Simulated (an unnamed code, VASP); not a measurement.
# Ti3C2: VASP beside the unnamed code, part 2 of 2

Wanted: the spread between two codes on one cell, functional and k mesh. Of the first pair: The structure shown is the start of the unnamed-code relaxation below; VASP solves that cell, so the two are compared at the walk's first step.

VASP 6.6.1 and the unnamed code.

So far: Starting point; the unnamed code: relaxation, PBE; VASP: single point, PBE, start cell, pair 1.

### 3. VASP: single point, PBE, start cell, pair 1 (continued)

Level of this step: PBE; plane waves and PAW (Ti_sv, C) (VASP).

Numbers of over 12 decimals in the logs are rounded to 6 here.

From OUTCAR (step 3):

```text
ion  position               nearest neighbor table
   1  0.333  0.667  0.621-   4 2.13   4 2.13   4 2.13
   2  0.667  0.333  0.500-   5 2.13   4 2.13   4 2.13   5 2.13   4 2.13   5 2.13
   3  0.000  0.000  0.379-   5 2.13   5 2.13   5 2.13
   4  0.000  0.000  0.561-   1 2.13   2 2.13   2 2.13   1 2.13   2 2.13   1 2.13
   5  0.333  0.667  0.439-   2 2.13   3 2.13   3 2.13   2 2.13   3 2.13   2 2.13

  LATTYP: Found a hexagonal cell.
 ALAT       =     3.0500000000
 C/A-ratio  =     6.4918032787

 Subroutine GETGRP returns: Found 12 space group operations
 (whereof  6 operations were pure point group operations)

The static configuration has the point symmetry C_3v.
 The point group associated with its full space group is D_3d.

 Found     19 irreducible k-points:

   k-points           NKPTS =     19   k-points in BZ     NKDIM =     19   number of bands    NBANDS=     28

   dimension x,y,z NGX =    24 NGY =   24 NGZ =  150
   dimension x,y,z NGXF=    48 NGYF=   48 NGZF=  300

   ENCUT  =  520.0 eV  38.22 Ry    6.18 a.u.   5.67  5.67 36.81*2*pi/ulx,y,z

   NELECT =      44.0000    total number of electrons

 k-points in reciprocal lattice and weights: Automatic mesh
   0.00000000  0.00000000  0.00000000       0.007
   0.08333333 -0.00000000  0.00000000       0.042
   0.16666667  0.00000000  0.00000000       0.042
   0.25000000  0.00000000  0.00000000       0.042
   0.33333333 -0.00000000  0.00000000       0.042
   0.41666667  0.00000000  0.00000000       0.042
   0.50000000  0.00000000  0.00000000       0.021
   0.08333333  0.08333333  0.00000000       0.042
   0.16666667  0.08333333  0.00000000       0.083
[...]
0.33333333  0.25000000  0.00000000       0.083
   0.33333333  0.33333333  0.00000000       0.014

 average (electrostatic) potential at core
       1 -80.4069       2 -79.8222       3 -80.4069       4 -53.4251       5 -53.4251

 E-fermi :   0.6359

 k-point     1 :       0.0000    0.0000    0.0000
  band No.  band energies     occupation
    ...
     18      -2.2344      2.00000
     19      -0.6370      2.00000
     20      -0.6370      2.00000
     21      -0.0266      2.00000
     22       0.3060      1.99728
     23       1.0155      0.00101
     24       1.2424      0.00001
     25       1.2424      0.00001
     26       2.1512      0.00000
     27       2.1562      0.00000
    ...

 k-point     2 :       0.0833   -0.0000    0.0000
  band No.  band energies     occupation
    ...
     18      -1.9511      2.00000
     19      -1.0355      2.00000
     20      -0.6933      2.00000
     21       0.0474      1.99998
     22       0.3293      1.99566
     23       1.0206      0.00091
     24       1.1174      0.00013
     25       1.3430      0.00000
     26       1.8453      0.00000
     27       2.0009      0.00000
    ...

 k-point     3 :       0.1667    0.0000    0.0000
  band No.  band energies     occupation
    ...
     19      -1.7038      2.00000
     20      -0.8484      2.00000
     21       0.0565      1.99998
     22       0.3545      1.99284
     23       0.5236      1.80853
     24       1.3250      0.00000
     25       1.6287      0.00000
     26       1.6443      0.00000
     27       2.0734      0.00000
     28       2.3573      0.00000

  Total        0.5712608      0.5712606     -0.9584362     -0.0000000      0.0000000      0.0000000
  in kB        5.7378557      5.7378536     -9.6267209     -0.0000000      0.0000000      0.0000000
  external PRESSURE =       0.6163295 kB  Pullay stress =       0.0000000 kB

  energy-cutoff  :      520.00
  volume of cell :      159.51
      direct lattice vectors                 reciprocal lattice vectors
     3.050000000  0.000000000  0.000000000     0.327868852  0.189295205  0.000000000
    -1.525000000  2.641377000  0.000000000     0.000000000  0.378590409  0.000000000
     0.000000000  0.000000000 19.800000000     0.000000000  0.000000000  0.050505051

 POSITION                                       TOTAL-FORCE (eV/Angst)
 -----------------------------------------------------------------------------------
     -0.00000      1.76092     12.30000         0.000000      0.000000     -1.314184
      1.52500      0.88046      9.90000        -0.000000     -0.000000      0.000000
      0.00000      0.00000      7.50000        -0.000000     -0.000000      1.314184
      0.00000      0.00000     11.10000         0.000000     -0.000000      2.239232
     -0.00000      1.76092      8.70000        -0.000000     -0.000000     -2.239232
 -----------------------------------------------------------------------------------
    total drift:                                0.000000     -0.000000      0.000000

  FREE ENERGIE OF THE ION-ELECTRON SYSTEM (eV)
  ---------------------------------------------------
  free  energy   TOTEN  =       -43.5365080001 eV

  energy  without entropy=      -43.4857507560  energy(sigma->0) =      -43.51112938

 total charge
# of ion       s       p       d       tot
------------------------------------------
    1        2.208   6.146   1.928  10.282
    2        2.207   6.269   2.021  10.498
    3        2.208   6.146   1.928  10.282
    4        0.899   1.523   0.000   2.422
    5        0.899   1.523   0.000   2.422
--------------------------------------------------
tot          8.421  21.607   5.877  35.906

[... 3 further parts left out ...]
```

### 4. Side by side

Known differences besides the potentials themselves: the cutoff is 420 eV in the unnamed code and 520 eV in VASP. Total energies have different zeros and are not compared.

Forces (eV/Å; atoms numbered as in POSCAR):

```
atom       unnamed x, y, z          VASP x, y, z
 Ti1  0.000, 0.000, -1.333  0.000, 0.000, -1.314
 Ti2   0.000, 0.000, 0.000   0.000, 0.000, 0.000
 Ti3   0.000, 0.000, 1.333   0.000, 0.000, 1.314
  C4   0.000, 0.000, 2.245   0.000, 0.000, 2.239
  C5  0.000, 0.000, -2.245  0.000, 0.000, -2.239
```

The forces differ by 7.3 meV/Å r.m.s., which is 0.8 % of the r.m.s. force of 0.948 eV/Å (both taken over all components). Where the cell holds vacuum, a pressure given here is an average over it and none of the material.

### 5. The unnamed code: relaxation, PBE

This run makes the geometry at which the two programs are then compared.

The structure compared here is the end of the unnamed-code relaxation.

This is the run of step 2 again, met here at its other cell.

### 6. VASP: single point, PBE, cell relaxed in part, pair 2

The same cell, functional, mesh and smearing now go to VASP, with its own data sets.

The input, INCAR:

```
SYSTEM = Ti3C2
PREC = Accurate
ENCUT = 600
EDIFF = 1E-06
NELM = 120
ISMEAR = -1
SIGMA = 0.05
LREAL = .FALSE.
ALGO = Normal
GGA = PE
NBANDS = 28
LASPH = .TRUE.
LORBIT = 11
LWAVE = .FALSE.
LCHARG = .FALSE.
ISIF = 2
GGA_COMPAT = .FALSE.
KPAR = 2
```

The input, POSCAR:

```
Ti3C2
1.0
    3.0983265361      0.0000000000      0.0000000000
   -1.5491632680      2.6832294894      0.0000000000
    0.0000000000      0.0000000000     19.8000000000
Ti C
3 2
Direct
    0.3333333333      0.6666666667      0.6169473499
    0.6666666667      0.3333333333      0.5000000000
    0.0000000000      0.0000000000      0.3830526501
    0.0000000000      0.0000000000      0.5664725885
    0.3333333333      0.6666666667      0.4335274115
```

The input, KPOINTS:

```
Automatic mesh
0
Gamma
12 12 1
0 0 0
```

PAW data sets: Ti_sv and C (PBE family, release 64).

Run with:

```sh
$ mpirun -np 2 vasp_std
```

Log:

```text
[... set-up lines as in an earlier step ...]
 entering main loop
       N       E                     dE             d eps       ncg     rms          rms(c)
DAV:   1     0.562770131210E+03    0.56277E+03   -0.25034E+04  1176   0.171E+03
DAV:   2     0.263356645520E+02   -0.53643E+03   -0.52406E+03  1168   0.502E+02
DAV:   3    -0.503461683984E+02   -0.76682E+02   -0.75746E+02  1804   0.166E+02
DAV:   4    -0.593586716007E+02   -0.90125E+01   -0.89800E+01  1700   0.486E+01
[...]
DAV:  23    -0.439107691521E+02   -0.21767E-05   -0.23004E-07   724   0.436E-03    0.801E-04
DAV:  24    -0.439107707160E+02   -0.15639E-05   -0.20992E-07   736   0.275E-03    0.402E-04
DAV:  25    -0.439107707434E+02   -0.27439E-07   -0.33651E-08   688   0.177E-03
   1 F= -.43910771E+02 E0= -.43887664E+02  d E =-.462143E-01
```

Parts of OUTCAR (step 6):

```text
  Total        0.0561189      0.0561189      0.0251995      0.0000000      0.0000000      0.0000000
  in kB        0.5462220      0.5462220      0.2452743      0.0000000      0.0000000      0.0000000
  external PRESSURE =       0.4459061 kB  Pullay stress =       0.0000000 kB

 POSITION                                       TOTAL-FORCE (eV/Angst)
 -----------------------------------------------------------------------------------
     -0.00000      1.78882     12.21556        -0.000000      0.000000      0.017434
      1.54916      0.89441      9.90000         0.000000      0.000000      0.000000
      0.00000      0.00000      7.58444         0.000000      0.000000     -0.017434
      0.00000      0.00000     11.21616        -0.000000     -0.000000     -0.002002
     -0.00000      1.78882      8.58384        -0.000000      0.000000      0.002002
 -----------------------------------------------------------------------------------
    total drift:                                0.000000      0.000000      0.000083

  FREE ENERGIE OF THE ION-ELECTRON SYSTEM (eV)
  ---------------------------------------------------
  free  energy   TOTEN  =       -43.9107707434 eV

  energy  without entropy=      -43.8645564111  energy(sigma->0) =      -43.88766358

[... 1 part as in an earlier step ...]

[... 2 further parts left out ...]
[key lines of the parts left out:]
E-fermi :   0.6132
```

### 7. Side by side

What differs besides the data sets and the points named for the pairs above, as far as they apply: the cutoff is 420 eV in the unnamed code and 600 eV in VASP; the unnamed code's pressure holds a Pulay correction, VASP's none. Total energies have different zeros and are not compared.

Both answers:

```
      quantity  unnamed  VASP  difference
pressure (GPa)    0.02  0.04       -0.03
```

The largest component of a force difference here is 18 meV/Å. Where the cell holds vacuum, a pressure given here is an average over it and none of the material.

### 8. What came out

```json
{"r.m.s. force difference (single point, PBE, start cell, pair 1)": "0.77 % of the r.m.s. force", "difference in pressure (single point, PBE, cell relaxed in part, pair 2)": "-0.029 GPa", "r.m.s. force difference (single point, PBE, cell relaxed in part, pair 2)": "6.4 meV/Å"}
```

What this shows: The r.m.s. force difference is 6.4 meV/Å (single point, PBE, cell relaxed in part, pair 2), within the 12 meV/Å picked in this series as the mark of a large difference. Such differences can come from data sets, numerical settings and the points named under the comparisons, not from the functional's error against experiment.

[Lines on the potential files, build, host, timing and source positions are cut from VASP's logs without a mark.]

[Logs are printed without paths, hosts, clocks, repeated set-up lines and the standing remarks that a program may print on its own settings, such as how far it seeks lower states.]

[Hosts, paths, dates, database ids (printed as entryN), source tags and the programs' standing remarks are cut or masked in the printed files.]

[VASP runs that did not converge can be left out without a line of their own.]
